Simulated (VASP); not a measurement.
VASP ran on this input.

### KPOINTS
```
Automatic mesh
0
Gamma
7 7 4
0 0 0
```

### INCAR
```
SYSTEM = MnAs
PREC = Accurate
ENCUT = 400
EDIFF = 1E-6
NELM = 100
ALGO = Normal
LREAL = .FALSE.
LASPH = .TRUE.
ISMEAR = 1
SIGMA = 0.1
GGA = PE
LMAXMIX = 4
ISPIN = 2
MAGMOM = 3.6 3.6 0.0 0.0
LORBIT = 10
LWAVE = .FALSE.
LCHARG = .FALSE.
ISIF = 2
IBRION = 0
NSW = 3
TEBEG = 300
```

**POSCAR**
```
MnAs
1
    1.8600000000    -3.2216140000     0.0000000000
    1.8600000000     3.2216140000     0.0000000000
    0.0000000000     0.0000000000     5.7000000000
Mn As
2 2
Direct
  0.0000000000   0.0000000000   0.5000000000
  0.0000000000   0.0000000000   0.0000000000
  0.3333330000   0.6666670000   0.2500000000
  0.6666670000   0.3333330000   0.7500000000
```

POTCAR, in this order: Mn_pv As (PBE.64 set). Program: vasp_std.

The run wrote:

standard output:
```
 POSCAR found type information on POSCAR MnAs
 POSCAR found :  2 types and       4 ions
 Reading from existing POTCAR

 -----------------------------------------------------------------------------
|                                                                             |
|     EEEEEEE  RRRRRR   RRRRRR   OOOOOOO  RRRRRR      ###     ###     ###     |
|     E        R     R  R     R  O     O  R     R     ###     ###     ###     |
|     E        R     R  R     R  O     O  R     R     ###     ###     ###     |
|     EEEEE    RRRRRR   RRRRRR   O     O  RRRRRR       #       #       #      |
|     E        R   R    R   R    O     O  R   R                               |
|     E        R    R   R    R   O     O  R    R      ###     ###     ###     |
|     EEEEEEE  R     R  R     R  OOOOOOO  R     R     ###     ###     ###     |
|                                                                             |
|     Fatal error! IBRION=0, but no entry for POTIM on file INCAR. MUST       |
|     be specified!                                                           |
|                                                                             |
|       ---->  I REFUSE TO CONTINUE WITH THIS SICK JOB ... BYE!!! <----       |
|                                                                             |
 -----------------------------------------------------------------------------
```

Problem. Read the log: what went wrong, and how is it fixed?

Solution. The cause: molecular dynamics (IBRION = 0) was asked for without POTIM. VASP stops with an error: Fatal error! IBRION=0, but no entry for POTIM on file INCAR. MUST be specified! ----> I REFUSE TO CONTINUE WITH THIS SICK JOB ... BYE!!! <---- To mend it, set POTIM to the time step in fs (1 to 2 fs suits most solids). The plain static run on this cell (PBE GGA, plane waves, VASP's PBE PAW potentials (set 64)) converges, and its OSZICAR ends with
```
   1 F= -.28219836E+02 E0= -.28220786E+02  d E =0.285050E-02  mag=     6.3512
```

The compound is MnAs in the NiAs type structure. The cell was not relaxed at this level.
